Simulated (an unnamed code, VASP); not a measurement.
**One calculation of Si3As, two programs**

```xyz
4
Lattice="4.2023 0.0000 0.0000 -2.1011 3.6393 0.0000 0.0000 0.0000 4.4874" Properties=species:S:1:pos:R:3 pbc="T T T"
Si    0.0000    0.0000    2.2437
Si    0.0000    2.4262    0.0000
Si    2.1011    1.2131    0.0000
As    0.0000    0.0000    0.0000
```

Change from the starting cell: species swapped into the Li3N type (P6/mmm, No. 191).

Alike in both runs: task relaxation of cell and atoms; functional PBE; k mesh 6 × 6 × 4; occupations gaussian, width 0.1 eV; no spin polarisation.

```csv
,VASP,unnamed code
version,VASP 6.6.1,unnamed code
potentials or method,"VASP PAW PBE potentials, release 64 (Si, As)","scalar-relativistic, plane waves, PAW"
plane-wave cutoff (eV),600,420
valence electrons in the cell,17,27
```

```csv
,VASP,unnamed code,unnamed code less VASP
"gap on the k mesh at the Fermi level, each at its own relaxed structure (eV)",none,none,-
relaxed volume (Å³/atom),23.41,23.17,-0.236
relaxed cell length with the largest relative difference (Å),4.879,4.860,-0.0187
energy change over the relaxation (meV/atom),-383,-374,+9.3
```

A gap of «none» marks a metal or a gap that the smearing closes. The two sets of potentials don't hold the same shells in valence.

Caveats: the volume moved by over 15 %.

Run times:

- unnamed code: 6.9 s of wall time on 1 thread of an Intel Xeon 6975P-C (Granite Rapids), started by `dft run input.yaml --threads 1 --pin off --max-ram 2048MiB --backend cpu --events-out ev --progress --plain --runs-dir out`.

Each run was timed once on a host shared with other jobs, which can slow it. The unnamed code's time covers its whole relaxation, of 6 steps. The unnamed code was a development build.
